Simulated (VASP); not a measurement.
Input:

```
CELL_PARAMETERS angstrom
      3.48418     0.00000     0.00000
      0.00000     3.48418     0.00000
      0.00000     0.00000     3.48418
ATOMIC_POSITIONS crystal
  Fe 0.00000 0.00000 0.00000
  Ni 0.00000 0.50000 0.50000
  Ni 0.50000 0.00000 0.50000
  Ni 0.50000 0.50000 0.00000
```
Starting moments (μB, in the order of the record's atoms Fe Ni Ni Ni): 2.8 0.6 0.6 0.6.

All values below come from PBEsol GGA, VASP's PBE PAW potentials (set 64) (plane waves; VASP 6.6.1). Numerical set-up: 480 eV cut-off, 12×12×12 Γ-centred mesh, first-order Methfessel-Paxton smearing of 0.10 eV, potentials Fe Ni.

Stress in GPa, positive for a compressed cell; the cube axes lie along x, y and z, and the ions stay on their sites.

```tsv
strain	σxx	σyy	σzz
none	0.79	0.79	0.79
εzz = +0.5 %	-0.13	-0.13	-0.80
εzz = -1.0 %	2.68	2.68	3.99
εzz = +1.5 %	-1.79	-1.79	-3.87
εzz = -1.5 %	3.69	3.69	5.69
εzz = +2.0 %	-2.58	-2.58	-5.37
εzz = -2.0 %	4.73	4.73	7.44
```

Q: Fit C11 and C12 to these rows, and predict the stress for εzz = -3.0 %.

A: Least squares on Δσ_i = −C11 ε_i − C12 (ε_j + ε_k) over all components shown gives C11 = 320 GPa and C12 = 183 GPa, and so σxx, σyy, σzz = 6.29, 6.29, 10.38 GPa. The run gave 6.95, 6.95, 11.05 GPa; the difference holds the non-linear terms and numerical noise.

Left out are shears, moved atoms, failed runs and, from the fit, strains over 2.5 %.

The compound is Ni3Fe in the L1_2 structure. The spin order is the one that the start imposed; others were not tried in this run.
